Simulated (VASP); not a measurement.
Ti2C:

```
Ti C
1.0
     0.09396    4.36837    4.19353
     4.39189   -0.04626    4.33375
     4.36095    4.47765   -0.01533
Ti C
8 4
Direct
  0.87796 0.88897 0.88726
  0.87722 0.35297 0.87963
  0.88793 0.88747 0.34077
  0.36706 0.37801 0.88969
  0.37298 0.87553 0.38460
  0.35255 0.87181 0.88150
  0.37869 0.35519 0.38376
  0.90210 0.36552 0.36670
  0.12009 0.63361 0.12764
  0.11679 0.14084 0.62715
  0.60613 0.13500 0.13868
  0.13295 0.13099 0.12165
```

The cell was built by a generator and needn't be a form met in nature.

| Item | Value |
| --- | --- |
| Program | VASP 6.6.1 |
| Task | relaxation of cell and atoms |
| Functional | PBE |
| Potentials or basis | VASP PAW PBE potentials, release 64 (Ti_sv, C) |
| Cutoff | 520 eV |
| k mesh | 5 × 5 × 5 |
| Occupations | gaussian, width 0.15 eV |
| Spin | no spin polarisation |

At the start: pressure -1.3 GPa; volume 13.70 Å³/atom.

Problem. Where does the relaxation end?

Solution. Over 16 steps the energy falls by 71.3 meV/atom and the volume is 13.42 Å³/atom (-2.0 %); space group Fd-3m (No. 227, to 0.05 Å).

Step by step:
```tsv
step	energy change (eV)	largest force (eV/Å)	pressure (GPa)	volume (Å³)
1	0.0000	1.7461	-1.29	164.34
2	-0.7331	0.9637	-0.45	161.49
3	-0.7486	0.7965	-0.86	161.88
4	-0.8322	0.2963	1.27	160.00
5	-0.8324	0.2767	1.43	159.89
6	-0.8433	0.2662	-1.47	162.10
7	-0.8481	0.1888	-0.45	161.32
8	-0.8539	0.0972	-0.01	161.03
9	-0.8540	0.1071	0.06	160.99
10	-0.8552	0.0341	0.02	161.05
11	-0.8553	0.0323	0.02	161.05
12	-0.8553	0.0541	0.00	161.07
13	-0.8553	0.0334	0.01	161.06
14	-0.8553	0.0388	0.01	161.07
15	-0.8553	0.0324	-0.01	161.06
16	-0.8555	0.0196	0.00	161.06
```

Final structure:
```
CELL_PARAMETERS angstrom
0.00010 4.31681 4.31494
4.32367 -0.00022 4.31570
4.32357 4.31517 -0.00027
ATOMIC_POSITIONS crystal
Ti 0.87991 0.88271 0.88403
Ti 0.88089 0.35781 0.88294
Ti 0.88089 0.88200 0.35913
Ti 0.36837 0.37064 0.89587
Ti 0.36797 0.89488 0.37171
Ti 0.35584 0.88284 0.88362
Ti 0.36858 0.36984 0.37124
Ti 0.89255 0.36995 0.37083
C 0.12428 0.62619 0.12755
C 0.12403 0.12634 0.62731
C 0.62446 0.12629 0.12768
C 0.12465 0.12641 0.12711
```

The PBE cell relaxation behind this (12 atoms in its input) took 26 min of wall time on 8 MPI ranks of Intel Xeon Platinum 8259CL (Skylake/Cascade Lake). Command: `mpirun -np 8 vasp_std > vasp.out`. The host was shared, so the time is rough.
